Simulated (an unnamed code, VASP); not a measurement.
# Ta16Pb in two plane-wave programs

Aim: how closely do two programs agree when they are given the same cell, functional and k mesh? The cell is taken from a series of runs on this material, whose earlier steps may have relaxed, scaled, displaced or heated it; both programs get it as it stands.

Method: plane waves, with VASP 6.6.1 beside it; PBE, in the unnamed code.

## 1. Starting point

The cell holds 17 atoms: 1 Pb and 16 Ta. Cell: a = 6.620 Å, b = 5.733 Å, c = 24.672 Å, α = 90.0°, β = 90.0°, γ = 54.7°. It derives from Ta. As first built, before any earlier steps moved the atoms or strained the cell (in the runner's words): kind adsorbate; added Pb; site ontop; coverage_ml 0.25; cell 2x2; faces one. Vacuum lies along c.

Coordinates:

```xyz
17
Lattice="6.6200 0.0000 0.0000 3.3100 4.6810 0.0000 0.0000 0.0000 24.6716" Properties=species:S:1:pos:R:3
Pb    1.6514    0.0000   16.9137
Ta    6.5415    0.0000   14.4392
Ta    3.3853    0.0000   14.4400
Ta    1.6534    2.2501   14.4730
Ta    4.9634    2.4310   14.4730
Ta    6.6193    2.3406   12.1786
Ta    3.3093    2.3404   12.1786
Ta    4.9639    0.0000   12.1550
Ta    1.6545    0.0000   12.2067
Ta    0.0000    0.0000    9.8405
Ta    3.3100    0.0000    9.8405
Ta    1.6550    2.3405    9.8405
Ta    4.9650    2.3405    9.8405
Ta    6.6200    2.3405    7.5000
Ta    3.3100    2.3405    7.5000
Ta    4.9650    0.0000    7.5000
Ta    1.6550    0.0000    7.5000
```

## 2. The unnamed code: single point, PBE

The unnamed code runs on its default PAW (the set named soft_2) files.

With cell and atoms fixed, the geometry can't cause a difference; cores, projectors, grids and the points listed under the comparison can.

The input, input.yaml:

```yaml
crystal:
  lattice:
    - [6.62, 0.0, 0.0]
    - [3.31, 4.6810468915, 0.0]
    - [0.0, 0.0, 24.6715703372]
  atoms:
    - { symbol: Pb_h, position: [0.2494575579, 0.0, 0.6855533342] }
    - { symbol: Ta_h, position: [-0.0118609222, 0.0, 0.5852569091] }
    - { symbol: Ta_h, position: [0.5113678628, 0.0, 0.5852876407] }
    - { symbol: Ta, position: [0.009418055, 0.4806821977, 0.5866268821] }
    - { symbol: Ta, position: [0.4901002527, 0.5193178023, 0.5866268821] }
    - { symbol: Ta, position: [0.7498773474, 0.5000210263, 0.4936288844] }
    - { symbol: Ta, position: [0.2498983738, 0.4999789737, 0.4936288844] }
    - { symbol: Ta, position: [0.7498347368, 0.0, 0.4926738153] }
    - { symbol: Ta, position: [0.2499258055, 0.0, 0.4947679128] }
    - { symbol: Ta_h, position: [0.0, 0.0, 0.398860847] }
    - { symbol: Ta, position: [0.5, 0.0, 0.398860847] }
    - { symbol: Ta, position: [0.0, 0.5, 0.398860847] }
    - { symbol: Ta, position: [0.5, 0.5, 0.398860847] }
    - { symbol: Ta, position: [0.75, 0.5, 0.303993621] }
    - { symbol: Ta, position: [0.25, 0.5, 0.303993621] }
    - { symbol: Ta, position: [0.75, 0.0, 0.303993621] }
    - { symbol: Ta, position: [0.25, 0.0, 0.303993621] }
kpoints:
  mp_grid: { grid: [8, 8, 1] }
scf:
  occupations: { method: fermi_dirac, width: 0.05 }
  n_extra_bands: 14
hamiltonian:
  xc: pbe
  pseudopotentials: { kind: paw }
output:
  forces: true
  write_potential: true
  volumetric_format: []
  core_levels:
    shells: { Pb_h: "4f", Ta_h: "4f" }
    counted_from: fermi_level
    add_spin: false
efield:
  axis: 3
  dipole_correction: true
```

Run with:

```sh
dft run input.yaml --threads 8 --pin off --max-ram 20480MiB --backend cpu --events-out ev --progress --plain --runs-dir out
```

Numbers of over 12 decimals in the logs are rounded to 6 here.

The log of the run:

```text
scf.n_extra_bands = 14 over 111 filled bands (N_el = 222.0): the run solves 125 bands
Engine: dft, aarch64-unknown-linux-gnu
Pseudopotentials: kind: paw
Pseudopotential: Pb, paw, valence charge 14, recommended cutoff 420 eV (normal), Pb.paw
Pseudopotential: Ta, paw, valence charge 13, recommended cutoff 420 eV (normal), Ta.paw
Functional definition: PBE
  parameter kappa = 0.804
  parameter beta = 0.066725
  exchange = pbe_x(kappa = kappa, mu = beta*pi^2/3)
  correlation = pbe_c(beta = beta)
Crystal: 17 atoms, lattice volume = 764.536 Å³
Basis set: ecut = 420 eV, 14975 PW (Γ), exchange–correlation on 90×80×360 points (8 copies of the dense FFT grid, shifted against one another)
Bands: 125, of which v1, the nominal top of the filled ones, is band 111 counted from 1 (110 counted from 0)
Symmetry: 2 space group operations
Space group: Cm (ITA 8), of the structure as read, at distance tolerance 9.1e-5 Å
k-points: 21 of 64 (time reversal used)
Non-local potential: Pb, projectors of the file, l = 0: 2, l = 1: 2, l = 2: 2, l = 3: 2
Non-local potential: Ta, projectors of the file, l = 0: 3, l = 1: 2, l = 2: 2, l = 3: 1
PAW form: soft (Blöchl's): semilocal exchange-correlation on the pseudo side does not see the compensation charge
PAW one-centre angular grid: Pb, 590 points (default); XC on 64 Gauss nodes
PAW one-centre angular grid: Ta, 590 points (default); XC on 64 Gauss nodes
Initial density: superposition of atomic densities (neutral atoms: chi_scale 0, normalization atom), corrected by the library's trained network
Initial wavefunctions: pseudopotential atomic-orbital guess
Functional: x = pbe(κ = 0.804, μ = 0.219515), c = pbe(β = 0.066725)
SCF iter   1: F=—  HF=-170814.226787 eV  |F-HF|=—  |Δ(HF+E_count)|=         —  Δρ=5.86e-3  dr2=5.97e0  ethr=1.77e-3  p=0.058 e·Å  D=1.36e-2 V/Å  ΔV_dip=-0.34 eV  dr2_dipole=2.77e-1  V_vac-E_F(+/−)=4.67/5.01 eV  ⟨swp⟩=10.4  Hψ=13277  notcnv=0  defer=1
efield: sawtooth ramp at fractional position 0.9448 (placed from the atoms, in the widest stretch of the axis that holds none; the zero of the levels goes with the place), width 0.1000; the density the first Hamiltonian is built on has a dipole p = 0.058 e·Å; the dipole correction subtracts the counter field D = 1.36e-2 V/Å, which shifts the + side's vacuum level by -0.34 eV against the − side's; the planar-averaged density in the ramp window peaks in size at 4.2e-5 e/Å³
preconditioner: auto → LDOS  [metal: Δε(μ)=0.005 eV  Ē_g=4.657 eV  σ=0.050 eV  W_gap=0.03  n_scr=120 (ndim 8)  ℏωp=13.0 eV  f_vac=0.503  D(μ)=23.78/eV (n_scr^D=178)  β→1.0]
SCF iter   2: F=—  HF=-170814.026140 eV  |F-HF|=—  |Δ(HF+E_count)|=   2.01e-1  Δρ=1.89e-3  dr2=6.95e-2  ethr=1.77e-3  p=0.070 e·Å  D=1.65e-2 V/Å  ΔV_dip=-0.41 eV  dr2_dipole=1.33e-3  V_vac-E_F(+/−)=4.42/4.83 eV  ⟨swp⟩=2.1  Hψ=3163  notcnv=0  defer=6
SCF iter   3: F=—  HF=-170814.028347 eV  |F-HF|=—  |Δ(HF+E_count)|=   2.21e-3  Δρ=6.30e-4  dr2=1.11e-2  ethr=3.13e-5  p=0.078 e·Å  D=1.85e-2 V/Å  ΔV_dip=-0.46 eV  dr2_dipole=1.39e-4  V_vac-E_F(+/−)=4.38/4.84 eV  ⟨swp⟩=3.6  Hψ=5396  notcnv=0  defer=14
SCF iter   4: F=—  HF=-170814.027741 eV  |F-HF|=—  |Δ(HF+E_count)|=   6.06e-4  Δρ=1.97e-4  dr2=9.54e-4  ethr=5.00e-6  p=0.076 e·Å  D=1.81e-2 V/Å  ΔV_dip=-0.45 eV  dr2_dipole=4.32e-6  V_vac-E_F(+/−)=4.38/4.83 eV  ⟨swp⟩=2.0  Hψ=3598  notcnv=0  defer=14
SCF iter   5: F=—  HF=-170814.027748 eV  |F-HF|=—  |Δ(HF+E_count)|=   7.39e-6  Δρ=6.13e-5  dr2=5.12e-5  ethr=4.30e-7  p=0.077 e·Å  D=1.82e-2 V/Å  ΔV_dip=-0.45 eV  dr2_dipole=3.83e-7  V_vac-E_F(+/−)=4.38/4.83 eV  ⟨swp⟩=2.4  Hψ=3657  notcnv=0  defer=14
SCF iter   6: F=—  HF=-170814.027305 eV  |F-HF|=—  |Δ(HF+E_count)|=   4.44e-4  Δρ=1.85e-5  dr2=7.00e-6  ethr=2.31e-8  p=0.077 e·Å  D=1.82e-2 V/Å  ΔV_dip=-0.45 eV  dr2_dipole=1.91e-8  V_vac-E_F(+/−)=4.38/4.83 eV  ⟨swp⟩=3.3  Hψ=5330  notcnv=0  defer=14
SCF iter   7: F=—  HF=-170814.027306 eV  |F-HF|=—  |Δ(HF+E_count)|=   1.65e-6  Δρ=5.73e-6  dr2=7.21e-7  ethr=3.15e-9  p=0.077 e·Å  D=1.82e-2 V/Å  ΔV_dip=-0.45 eV  dr2_dipole=4.30e-8  V_vac-E_F(+/−)=4.38/4.83 eV  ⟨swp⟩=2.2  Hψ=3994  notcnv=0  defer=14
SCF iter   8: F=-170814.027307 eV  HF=-170814.027306 eV  |F-HF|=3.77e-8  |Δ(HF+E_count)|=   2.11e-7  Δρ=1.81e-6  dr2=5.23e-8  ethr=4.50e-11  p=0.077 e·Å  D=1.82e-2 V/Å  ΔV_dip=-0.45 eV  dr2_dipole=7.25e-9  V_vac-E_F(+/−)=4.38/4.83 eV  ⟨swp⟩=20.5  Hψ=24217  notcnv=0
SCF 1 converged in 8 iterations: F = -170814.027307 eV  dr2 = 5.23e-8
  greatest PAW one-centre occupation: 1.000 electrons in one spin orbital (limit 2), on the Ta atom at site 7 (counted from 0), in its partial waves of l = 0
[...]
── core hole 1/4: 4f of Pb_h 0 ──
── 4f of Pb_h 0: 136.673 eV over the cell without the hole, in 11 iterations ──
── core hole 2/4: 4f of Ta_h 1 ──
── 4f of Ta_h 1: 22.860 eV over the cell without the hole, in 11 iterations ──
── core hole 3/4: 4f of Ta_h 2 ──
── 4f of Ta_h 2: 22.861 eV over the cell without the hole, in 11 iterations ──
── core hole 4/4: 4f of Ta_h 9 ──
── 4f of Ta_h 9: 22.721 eV over the cell without the hole, in 11 iterations ──
SCF converged after 8 iterations
Free energy (F): -170814.027307 eV
Harris-Foulkes:  -170814.027306 eV  (|F-HF|=3.77e-8)
Internal energy: -170813.832103 eV  (E = F + TS)
E sigma→0 (E₀):  -170813.929705 eV
Entropy (-TS):   -0.195203 eV (-11.483 meV/atom)
Fermi energy:    4.922635 eV
Dipole field:    D = 0.018268 V/Å  (p = 0.077183 e·Å, saw-weighted, corrected)
Work function:   Φ+ = 4.3791 eV   Φ− = 4.8297 eV
Levels:          The Fermi level and band energies are counted from a zero that moves with the ramp; work functions are not
--- Per-component energies (eV) ---
  E_band       = -4644.909520
  E_kinetic    = 6121.383668
  E_local      = -217549.644933  (includes V_loc(G=0)·N_el)
  E_nonlocal   = 587.295197
  E_hartree    = 105855.279189
  E_xc         = -3701.564741
  E_vxc        = -3377.798020  (∫ρ·V_xc dr)
  E_paw        = -144750.222470  (= ΣΔE_a)
  E_vpaw       = -2140.158917  (= ΣTr[D̂ρ^β])
  E_aug_tail   = 0.002341  (compensation charges beyond the density's cutoff)
  E_efield     = 0.000705  (sawtooth field / dipole correction)
  E_vefield    = 3.405520  (∫n·V_field dr)
  E_ewald      = 82623.638941
  E_smearing   = -0.195203  (= −TS)
  E_closure    = -0.000000  (closes the sum)
  Σ components = -170814.027307   (vs F -170814.027307, Δ=0.00e0)
--- Forces (eV/Å), atoms counted from 1 ---
  atom   1  Pb_h     0.00119790     0.00000000     0.01036181
  atom   2  Ta_h     0.02006863     0.00000000     0.02933069
  atom   3  Ta_h    -0.01721127     0.00000000     0.02754462
  atom   4  Ta       0.00151653     0.03195886     0.01448294
  atom   5  Ta       0.00151653    -0.03195886     0.01448294
  atom   6  Ta      -0.00003908    -0.00228793     0.00729760
  atom   7  Ta      -0.00003908     0.00228793     0.00729760
  atom   8  Ta       0.00289279     0.00000000    -0.00863565
  atom   9  Ta      -0.00276496     0.00000000    -0.02628792
  atom  10  Ta_h     0.01054990     0.00000000    -0.46908726
  atom  11  Ta      -0.01463676     0.00000000    -0.46922958
  atom  12  Ta      -0.00207346    -0.01638166    -0.47081804
  atom  13  Ta      -0.00207346     0.01638166    -0.47081804
  atom  14  Ta       0.00031922    -0.00008702     0.47641779
  atom  15  Ta       0.00031922     0.00008702     0.47641779
  atom  16  Ta       0.00055274     0.00000000     0.43038962
  atom  17  Ta      -0.00009566     0.00000000     0.42079944
  max |Σ_I F_I| component: 5.36e-5 eV/Å
--- Band table (eV; the first three rows and the last of 21) ---
  k-point 0: bands = [... 107 lower, 4.9919, 5.2718, 5.3333, 5.4515, 5.4890, 5.6224, 5.6599, 5.9901, ... 10 higher]
  k-point 1: bands = [... 107 lower, 5.0098, 5.1679, 5.2028, 5.4112, 5.4683, 5.4959, 5.5276, 5.8301, ... 10 higher]
  k-point 2: bands = [... 107 lower, 4.8475, 4.9009, 5.1547, 5.1642, 5.2108, 5.2888, 5.4933, 5.4947, ... 10 higher]
  k-point 20: bands = [... 107 lower, 4.2588, 4.3549, 4.4424, 4.4425, 4.5380, 4.5527, 4.7900, 4.9789, ... 10 higher]
--- Core levels from the Fermi level (as output.core_levels.counted_from types it; a hole's nearest image at 5.7 Å) ---
  the holes have no spin, as output.core_levels.add_spin types it
  atom         alike  shell      binding/eV   shift/eV difference/eV images/eV   SCF
  Pb_h 0           1     4f         136.673     +0.000       136.673         –    11
  Ta_h 1           1     4f          22.860     +0.000        22.860         –    11
  Ta_h 2           1     4f          22.861     +0.001        22.861         –    11
  Ta_h 9           1     4f          22.721     -0.139        22.721         –    11
  the dataset of Pb_h with a 4f hole: scattering error 0.001 eV; free atom: scalar-relativistic, large and small components
  the two lines of Pb_h's 4f: 4f5/2 +2.749 eV and 4f7/2 -2.062 eV off its levels, 3 : 4 in strength
  the dataset of Ta_h with a 4f hole: scattering error 0.245 eV; outside its bounds: its channels together can move a line by 0.249 eV; free atom: scalar-relativistic, large and small components
  the two lines of Ta_h's 4f: 4f5/2 +1.080 eV and 4f7/2 -0.810 eV off its levels, 3 : 4 in strength
```

The job ended after 4.3 min (8 threads of Arm Neoverse V1, shared host; peak memory 4.4 GiB).

(Continued in part 2 of 2.)

[Lines on the potential files, build, host, timing and source positions are cut from VASP's logs without a mark.]

[Logs are printed without paths, hosts, clocks, repeated set-up lines and the standing remarks that a program may print on its own settings, such as how far it seeks lower states.]

[Hosts, paths, dates, database ids (printed as entryN), source tags and the programs' standing remarks are cut or masked in the printed files.]

[VASP runs that did not converge can be left out without a line of their own.]
